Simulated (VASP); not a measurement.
Method: LDA (Ceperley-Alder, Perdew-Zunger), VASP's LDA PAW potentials (set 64) (plane waves; VASP).

The input files of a VASP run:

### INCAR
```
! general
SYSTEM=Al2O3
PREC  =Accurate
ENCUT =620
LREAL =.FALSE.
LASPH =.TRUE.

! electronic loop
EDIFF =1E-6
NELM  =100
ALGO  =Normal

! smearing
ISMEAR=0
SIGMA =0.05

! ions
IBRION=2
NSW   =40
ISIF  =4
EDIFFG=-0.005

! output
LWAVE =.FALSE.
LCHARG=.FALSE.
```

### POSCAR
```
Al2O3
1
    4.5159351616    -2.3667186635    -0.0004805299
    4.5159351616     2.3667186635    -0.0004805299
    3.2759973309     0.0000000000     3.9067721088
Al O
4 6
Direct
  0.8519816038   0.8519816038   0.8519816038
  0.3519816038   0.3519816038   0.3519816038
  0.1480183962   0.1480183962   0.1480183962
  0.6480183962   0.6480183962   0.6480183962
  0.4442415337   0.0557584663   0.7500000000
  0.0557584663   0.7500000000   0.4442415337
  0.5557584663   0.9442415337   0.2500000000
  0.2500000000   0.5557584663   0.9442415337
  0.9442415337   0.2500000000   0.5557584663
  0.7500000000   0.4442415337   0.0557584663
```

File KPOINTS:
```
Automatic mesh
0
Gamma
6 6 6
0 0 0
```

POTCAR, in this order: Al O (LDA.64 set). Program: vasp_std.

What VASP printed:

### OSZICAR
```
       N       E                     dE             d eps       ncg     rms          rms(c)
DAV:   1     0.269192992253E+03    0.26919E+03   -0.28763E+04  1928   0.176E+03
DAV:   2    -0.772701809121E+02   -0.34646E+03   -0.33695E+03  2480   0.339E+02
DAV:   3    -0.914634807219E+02   -0.14193E+02   -0.14153E+02  2304   0.742E+01
DAV:   4    -0.915855061539E+02   -0.12203E+00   -0.12188E+00  2298   0.777E+00
DAV:   5    -0.915869376855E+02   -0.14315E-02   -0.14313E-02  2196   0.845E-01    0.176E+01
DAV:   6    -0.833510338543E+02    0.82359E+01   -0.36042E+01  2214   0.331E+01    0.636E+00
DAV:   7    -0.832201569190E+02    0.13088E+00   -0.66129E-01  2250   0.469E+00    0.315E+00
DAV:   8    -0.831398761110E+02    0.80281E-01   -0.52527E-02  2256   0.202E+00    0.727E-01
DAV:   9    -0.831345674971E+02    0.53086E-02   -0.84602E-03  2286   0.603E-01    0.270E-01
DAV:  10    -0.831346530169E+02   -0.85520E-04   -0.46415E-04  2262   0.160E-01    0.579E-02
DAV:  11    -0.831346245012E+02    0.28516E-04   -0.18211E-04  2292   0.847E-02    0.282E-02
DAV:  12    -0.831346245350E+02   -0.33772E-07   -0.55082E-06  2262   0.169E-02
   1 F= -.83134625E+02 E0= -.83134625E+02  d E =-.831346E+02
       N       E                     dE             d eps       ncg     rms          rms(c)
DAV:   1    -0.831348284314E+02   -0.20393E-03   -0.11074E-02  2148   0.746E-01    0.768E-02
DAV:   2    -0.831347442302E+02    0.84201E-04   -0.12627E-04  2304   0.789E-02    0.436E-02
DAV:   3    -0.831346993081E+02    0.44922E-04   -0.61879E-05  2292   0.586E-02    0.187E-03
DAV:   4    -0.831346997675E+02   -0.45936E-06   -0.51832E-06  2202   0.148E-02
   2 F= -.83134700E+02 E0= -.83134700E+02  d E =-.752324E-04
       N       E                     dE             d eps       ncg     rms          rms(c)
DAV:   1    -0.831347029792E+02   -0.36710E-05   -0.15847E-04  2172   0.892E-02    0.946E-03
DAV:   2    -0.831347017894E+02    0.11897E-05   -0.15934E-06  1540   0.921E-03    0.543E-03
DAV:   3    -0.831347011706E+02    0.61881E-06   -0.89154E-07  1296   0.735E-03
   3 F= -.83134701E+02 E0= -.83134701E+02  d E =-.766356E-04
       N       E                     dE             d eps       ncg     rms          rms(c)
DAV:   1    -0.831347074667E+02   -0.56773E-05   -0.18717E-04  2076   0.995E-02    0.639E-03
DAV:   2    -0.831347069592E+02    0.50750E-06   -0.12966E-06  1530   0.848E-03
   4 F= -.83134707E+02 E0= -.83134707E+02  d E =-.578862E-05
```

OUTCAR:
```
------------------------ aborting loop because EDIFF is reached ----------------------------------------
  FORCE on cell =-STRESS in cart. coord.  units (eV):
  Direction    XX          YY          ZZ          XY          YZ          ZX
  --------------------------------------------------------------------------------------
  Total       -0.2623057     -0.2468296     -0.2483881      0.0000000      0.0000000     -0.0049112
  in kB       -5.0319588     -4.7350733     -4.7649708      0.0000000      0.0000000     -0.0942147
  external PRESSURE =      -4.8440010 kB  Pullay stress =       0.0000000 kB
  volume of cell :       83.52
      direct lattice vectors                 reciprocal lattice vectors
     4.513158437 -2.367562540 -0.001872860     0.110748659 -0.211187663 -0.092776272
     4.513158437  2.367562540 -0.001872860     0.110748659  0.211187663 -0.092776272
     3.272778494  0.000000000  3.906772948     0.000106183  0.000000000  0.255876781
 POSITION                                       TOTAL-FORCE (eV/Angst)
 -----------------------------------------------------------------------------------
     10.47870      0.00000      3.32534         0.001870      0.000000      0.000593
      4.32915      0.00000      1.37382         0.001870      0.000000      0.000593
      1.82040      0.00000      0.57769        -0.001870     -0.000000     -0.000593
      7.96995      0.00000      2.52920        -0.001870     -0.000000     -0.000593
      4.71116     -0.91987      2.92914        -0.000000     -0.000819     -0.000000
      5.09039      1.64372      1.73413        -0.000215      0.000409      0.000676
      7.58793      0.91987      0.97388        -0.000000      0.000819     -0.000000
      6.72678      0.72385      3.68752        -0.000215     -0.000409      0.000676
      7.20870     -1.64372      2.16889         0.000215     -0.000409     -0.000676
      5.57232     -0.72385      0.21551         0.000215      0.000409     -0.000676
 -----------------------------------------------------------------------------------
    total drift:                               -0.000000      0.000000     -0.000000
  FREE ENERGIE OF THE ION-ELECTRON SYSTEM (eV)
  ---------------------------------------------------
  free  energy   TOTEN  =       -83.1347069592 eV

  energy  without entropy=      -83.1347069592  energy(sigma->0) =      -83.13470696

 reached required accuracy - stopping structural energy minimisation
```
(Selected blocks of OUTCAR.)

**CONTCAR**
```
Al2O3
   1.00000000000000
     4.5131584367258162   -2.3675625395594486   -0.0018728598195789
     4.5131584367258162    2.3675625395594486   -0.0018728598195789
     3.2727784940370008    0.0000000000000000    3.9067729482638991
  Al              O
     4     6
Direct
     0.8519891852066471    0.8519891852066471    0.8519891852066471
     0.3519891852066471    0.3519891852066471    0.3519891852066471
     0.1480108147933529    0.1480108147933529    0.1480108147933529
     0.6480108147933529    0.6480108147933529    0.6480108147933529
     0.4442650234307254    0.0557349765692746    0.7500000000000000
     0.0557349765692745    0.7499999999999999    0.4442650234307256
     0.5557349765692746    0.9442650234307254    0.2500000000000000
     0.2499999999999999    0.5557349765692745    0.9442650234307255
     0.9442650234307255    0.2500000000000001    0.5557349765692745
     0.7500000000000001    0.4442650234307255    0.0557349765692745
```

The compound is Al2O3 in the corundum structure. This run relaxes it. Symmetry was kept, so distortions that lower it aren't found.
